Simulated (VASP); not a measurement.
# Si (Fd-3m) in VASP: single point with r2SCAN

Aim: the single point of Si with r2SCAN.

Program: VASP 6.6.1. These are calculated values, not measurements. Logs are shortened: lines on timing, memory, paths and dates and some standing lists are left out, and cuts for length are marked.

**1. The cell of the first run**

Symmetry: Fd-3m, No. 227, cubic system. The conventional cell has a = 5.437 Å, b = 5.437 Å, c = 5.437 Å, α = 90.00°, β = 90.00°, γ = 90.00°. Within 3.1 Å of Si (site symmetry -43m) lie 4 Si at 2.35 Å.

**2. Single point, r2SCAN**

File POSCAR:

```
Si
1.0
    0.0000000000      2.7185000000      2.7185000000
    2.7185000000      0.0000000000      2.7185000000
    2.7185000000      2.7185000000      0.0000000000
Si
2
Direct
    0.0000000000      0.0000000000      0.0000000000
    0.2500000000      0.2500000000      0.2500000000
```

File INCAR.step1:

```
SYSTEM = Si
PREC = Accurate ; ENCUT = 550
ISMEAR = 0 ; SIGMA = 0.01
LREAL = .FALSE. ; LASPH = .TRUE.
NELM = 120 ; NBANDS = 11
GGA = PE ; ALGO = Normal
EDIFF = 1E-5 ; LWAVE = .TRUE.
LCHARG = .FALSE. ; GGA_COMPAT = .FALSE.
```

File INCAR.step2:

```
SYSTEM = Si
PREC = Accurate ; ENCUT = 550
EDIFF = 1E-6 ; ISMEAR = 0
SIGMA = 0.01 ; LREAL = .FALSE.
LASPH = .TRUE. ; NELM = 120
ALGO = Normal ; ISIF = 2
LWAVE = .FALSE. ; LCHARG = .TRUE.
METAGGA = R2SCAN ; LMIXTAU = .TRUE.
LELF = .TRUE. ; LVHAR = .TRUE.
NBANDS = 11 ; ISTART = 1
GGA_COMPAT = .FALSE.
```

File KPOINTS:

```
regular mesh
0
G
  6 6 6
  0 0 0
```

Potentials or basis: VASP PAW PBE potentials, release 64 (Si).

Run with:

```sh
$ cat potpaw_PBE.64/Si/POTCAR > POTCAR
$ cp INCAR.step1 INCAR
$ mpirun -np 1 vasp_std > vasp.out
$ cp INCAR.step2 INCAR
$ mpirun -np 1 vasp_std > vasp.out
```

OUTCAR:

```text
SYSTEM = Si
   PREC = Accurate
   ENCUT = 550
   EDIFF = 1E-6
   ISMEAR = 0
   LREAL = .FALSE.
   LASPH = .TRUE.
   NELM = 120
   ISIF = 2
   METAGGA = R2SCAN
   ISTART = 1

 ion  position               nearest neighbor table
   1  0.000  0.000  0.000-   2 2.35   2 2.35   2 2.35   2 2.35
   2  0.250  0.250  0.250-   1 2.35   1 2.35   1 2.35   1 2.35

  LATTYP: Found a face centered cubic cell.
 ALAT       =     5.4370000000

  Lattice vectors:

 A1 = (   0.0000000000,   2.7185000000,   2.7185000000)
 A2 = (   2.7185000000,   0.0000000000,   2.7185000000)
 A3 = (   2.7185000000,   2.7185000000,   0.0000000000)

Analysis of symmetry for initial positions (statically):
=====================================================================
 Subroutine PRICEL returns:
 Original cell was already a primitive cell.

 Routine SETGRP: Setting up the symmetry group for a
 face centered cubic supercell.

 Subroutine GETGRP returns: Found 48 space group operations
 (whereof 24 operations were pure point group operations)
 out of a pool of 48 trial point group operations.

The static configuration has the point symmetry T_d .
 The point group associated with its full space group is O_h .

Analysis of symmetry for dynamics (positions and initial velocities):
=====================================================================
 Subroutine PRICEL returns:
 Original cell was already a primitive cell.

 Routine SETGRP: Setting up the symmetry group for a
 face centered cubic supercell.

 Subroutine GETGRP returns: Found 48 space group operations
 (whereof 24 operations were pure point group operations)
 out of a pool of 48 trial point group operations.

The dynamic configuration has the point symmetry T_d .
 The point group associated with its full space group is O_h .

 Subroutine INISYM returns: Found 48 space group operations
 (whereof 24 operations are pure point group operations),
 and found     1 'primitive' translations

----------------------------------------------------------------------------------------

                                     Primitive cell

  volume of cell :      40.1807

  direct lattice vectors                    reciprocal lattice vectors
     0.000000000  2.718500000  2.718500000    -0.183924959  0.183924959  0.183924959
     2.718500000  0.000000000  2.718500000     0.183924959 -0.183924959  0.183924959
     2.718500000  2.718500000  0.000000000     0.183924959  0.183924959 -0.183924959

  length of vectors
     3.844539569  3.844539569  3.844539569     0.318567373  0.318567373  0.318567373

  position of ions in fractional coordinates (direct lattice)
     0.000000000  0.000000000  0.000000000
     0.250000000  0.250000000  0.250000000

  ion indices of the primitive-cell ions
   primitive index   ion index
                 1           1
                 2           2

----------------------------------------------------------------------------------------

 KPOINTS: regular mesh

Automatic generation of k-mesh.
 Grid dimensions read from file:
 generate k-points for:    6    6    6

 Generating k-lattice:

  Cartesian coordinates                     Fractional coordinates (reciprocal lattice)
    -0.030654160  0.030654160  0.030654160     0.166666667  0.000000000  0.000000000
     0.030654160 -0.030654160  0.030654160     0.000000000  0.166666667  0.000000000
     0.030654160  0.030654160 -0.030654160     0.000000000  0.000000000  0.166666667

  Length of vectors
     0.053094562  0.053094562  0.053094562

  Shift w.r.t. Gamma in fractional coordinates (k-lattice)
     0.000000000  0.000000000  0.000000000

 Subroutine IBZKPT returns following result:
 ===========================================

 Found     16 irreducible k-points:

 Following reciprocal coordinates:
            Coordinates               Weight
  0.000000  0.000000  0.000000      1.000000
  0.166667  0.000000  0.000000      8.000000
  0.333333  0.000000  0.000000      8.000000
  0.500000  0.000000  0.000000      4.000000
  0.166667  0.166667  0.000000      6.000000
  0.333333  0.166667  0.000000     24.000000
[... 8 lines left out ...]
 -0.333333  0.333333  0.166667     24.000000
 -0.333333  0.500000  0.166667     12.000000
   k-points           NKPTS =     16   k-points in BZ     NKDIM =     16   number of bands    NBANDS=     11
   number of dos      NEDOS =    301   number of ions     NIONS =      2
   total plane-waves  NPLWV =  27000
   dimension x,y,z NGX =    30 NGY =   30 NGZ =   30
   dimension x,y,z NGXF=    60 NGYF=   60 NGZF=   60
   ions per type =               2
   NGX,Y,Z   is equivalent  to a cutoff of  12.97, 12.97, 12.97 a.u.
   NGXF,Y,Z  is equivalent  to a cutoff of  25.95, 25.95, 25.95 a.u.
 SYSTEM =  Si
   PREC   = accura    normal or accurate (medium, high low for compatibility)
   ISTART =      1    job   : 0-new  1-cont  2-samecut
   ICHARG =      0    charge: 1-file 2-atom 10-const
   ISPIN  =      1    spin polarized calculation?
   LNONCOLLINEAR =      F non collinear calculations
   LSORBIT =      F    spin-orbit coupling
   LASPH  =      T    aspherical Exc in radial PAW
   ENCUT  =  550.0 eV  40.42 Ry    6.36 a.u.   7.35  7.35  7.35*2*pi/ulx,y,z
   NELM   =    120;   NELMIN=  2; NELMDL=  0     # of ELM steps
   EDIFF  = 0.1E-05   stopping-criterion for ELM
   LREAL  =      F    real-space projection
   EDIFFG = 0.1E-04   stopping-criterion for IOM
   NSW    =      0    number of steps for IOM
   IBRION =     -1    ionic relax: 0-MD 1-quasi-New 2-CG
   NFREE  =      0    steps in history (QN), initial steepest desc. (CG)
   ISIF   =      2    stress and relaxation
   ISYM   =      2    0-nonsym 1-usesym 2-fastsym
   POTIM  = 0.5000    time-step for ionic-motion
   TEBEG  =    0.0;   TEEND  =   0.0 temperature during run
   PSTRESS=    0.0 pullay stress
   NELECT =       8.0000    total number of electrons
   NUPDOWN=      -1.0000    fix difference up-down
   EMIN   =  10.00;   EMAX   =-10.00  energy-range for DOS
   EFERMI =   0.00;   METHOD = LEGACY
   ISMEAR =     0;   SIGMA  =   0.01  broadening in eV -4-tet -1-fermi 0-gaus
   EFERMI_NEDOS =   21; number of points for ismear=-14 and -15
   IALGO  =     38    algorithm
   IMIX   =      4    mixing-type and parameters
     AMIX     =   0.40;   BMIX     =  1.00
     AMIX_MAG =   1.60;   BMIX_MAG =  1.00
  volume/ion in A,a.u.               =      20.09       135.58
  Fermi-wavevector in a.u.,A,eV,Ry     =   0.955943  1.806471 12.433381  0.913828
  Thomas-Fermi vector in A             =   2.084827
   LORBIT       =      0    0 simple, 1 ext, 2 COOP (PROOUT), +10 PAW based schemes
   METAGGA = R2SCAN    functional components
   LHFCALC =     F    Hartree Fock is set to
   AEXX    =    0.0000 exact exchange contribution
   IVDW    =     0    specifies the selected vdW correction
   LEPSILON=     F    determine dielectric tensor
   LRPA    =     F    only Hartree local field effects (RPA)
 non-spin polarized calculation
 Gauss-broadening in eV      SIGMA  =   0.01
  energy-cutoff  :      550.00
  volume of cell :       40.18
 maximum number of plane-waves:      1243
 NGX is ok and might be reduce to    30
   NGX = 15   NGY = 15   NGZ = 15

 number of electron       8.0000001 magnetization

 Free energy of the ion-electron system (eV)
  ---------------------------------------------------
  ext. energy  EPLUGINS =         0.00000000
  ---------------------------------------------------
  free energy    TOTEN  =       -17.52876379 eV

  energy without entropy =      -17.52876379  energy(sigma->0) =      -17.52876379

 E-fermi :   5.7519     XC(G=0):  -9.8374

 val. band max:        5.7088384368   @ k =   0.0000   0.0000   0.0000
 cond. band min:       6.6332854115   @ k =   0.5000   0.5000   0.0000
 fundamental gap:      0.9244469747
 Fermi energy:         5.7518933875

 k-point     1 :       0.0000    0.0000    0.0000
  band No.  band energies     occupation
      1      -6.7927      2.00000
      2       5.7088      2.00000
      3       5.7088      2.00000
      4       5.7088      2.00000
      5       8.4641      0.00000
      6       8.4641      0.00000
      7       8.4641      0.00000
      8       9.6565      0.00000
      9      13.8302      0.00000
     10      13.8302      0.00000
     11      14.3905      0.00000

 k-point     2 :       0.1667    0.0000    0.0000
  band No.  band energies     occupation
      1      -6.4137      2.00000
      2       3.2603      2.00000
      3       5.2340      2.00000
      4       5.2340      2.00000
      5       8.3707      0.00000
      6       9.1489      0.00000
      7       9.1489      0.00000
      8      11.7209      0.00000
      9      13.2017      0.00000
     10      13.2017      0.00000
     11      15.5197      0.00000

 k-point     3 :       0.3333    0.0000    0.0000
  band No.  band energies     occupation
      1      -5.3483      2.00000
      2       0.1703      2.00000
      3       4.6501      2.00000
      4       4.6501      2.00000
      5       7.8046      0.00000
      6       9.4684      0.00000
      7       9.4684      0.00000
      8      14.1736      0.00000
      9      14.1736      0.00000
     10      14.1882      0.00000
     11      15.5583      0.00000
[... 155 lines left out ...]
 k-point    15 :      -0.3333    0.3333    0.1667
  band No.  band energies     occupation
      1      -3.3561      2.00000
      2      -1.4132      2.00000
      3       1.5417      2.00000
      4       2.8244      2.00000
      5       9.3535      0.00000
      6       9.5974      0.00000
      7      12.2424      0.00000
      8      12.7117      0.00000
      9      13.7804      0.00000
     10      17.5152      0.00000
     11      18.4404      0.00000

 k-point    16 :      -0.3333    0.5000    0.1667
  band No.  band energies     occupation
      1      -2.3127      2.00000
      2      -2.3127      2.00000
      3       1.9096      2.00000
      4       1.9096      2.00000
      5       8.7363      0.00000
      6       8.7363      0.00000
      7      12.9572      0.00000
      8      12.9572      0.00000
      9      16.9712      0.00000
     10      16.9712      0.00000
     11      19.4819      0.00000

------------------------ aborting loop because EDIFF is reached ----------------------------------------

  FORCE on cell =-STRESS in cart. coord.  units (eV):
  Direction    XX          YY          ZZ          XY          YZ          ZX
  --------------------------------------------------------------------------------------
  -------------------------------------------------------------------------------------
  Total        0.0547058      0.0547058      0.0547058     -0.0000000      0.0000000     -0.0000000
  in kB        2.1813515      2.1813515      2.1813515     -0.0000000      0.0000000     -0.0000000
  external PRESSURE =       2.1813515 kB  Pullay stress =       0.0000000 kB

 VOLUME and BASIS-vectors are now :
 -----------------------------------------------------------------------------
  energy-cutoff  :      550.00
  volume of cell :       40.18
      direct lattice vectors                 reciprocal lattice vectors
     0.000000000  2.718500000  2.718500000    -0.183924959  0.183924959  0.183924959
     2.718500000  0.000000000  2.718500000     0.183924959 -0.183924959  0.183924959
     2.718500000  2.718500000  0.000000000     0.183924959  0.183924959 -0.183924959

 POSITION                                       TOTAL-FORCE (eV/Angst)
 -----------------------------------------------------------------------------------
      0.00000      0.00000      0.00000         0.000000      0.000000     -0.000000
      1.35925      1.35925      1.35925        -0.000000     -0.000000      0.000000
 -----------------------------------------------------------------------------------
    total drift:                               -0.000000     -0.000000     -0.000000

  FREE ENERGIE OF THE ION-ELECTRON SYSTEM (eV)
  ---------------------------------------------------
  free  energy   TOTEN  =       -17.5287637887 eV

  energy  without entropy=      -17.5287637887  energy(sigma->0) =      -17.52876379
```

It took 20 s on 1 thread of AMD EPYC 9R45 (Zen 5), shared host; peak memory 0.13 GiB.

Results:

| Property | Result |
| --- | --- |
| Free energy | -17.5288 eV |
| Pressure | 0.2 GPa |
| Band gap on the k mesh | 0.92 eV (least direct gap 2.76 eV) |

Levels at points of the mesh, in eV from the valence-band top:
| k point | band 1 | band 2 | band 3 | band 4 | band 5 | band 6 | band 7 | band 8 |
| --- | --- | --- | --- | --- | --- | --- | --- | --- |
| (0.00, 0.00, 0.00) | -12.50 | 0.00 | 0.00 | 0.00 | 2.76 | 2.76 | 2.76 | 3.95 |
| (0.50, 0.00, 0.00) | -10.06 | -7.25 | -1.27 | -1.27 | 1.87 | 3.59 | 3.59 | 8.33 |
| (0.50, 0.50, 0.00) | -8.15 | -8.15 | -3.00 | -3.00 | 0.92 | 0.92 | 10.85 | 10.85 |

Caveat: the PAW data sets were made with another functional, which shifts forces and pressure a little.
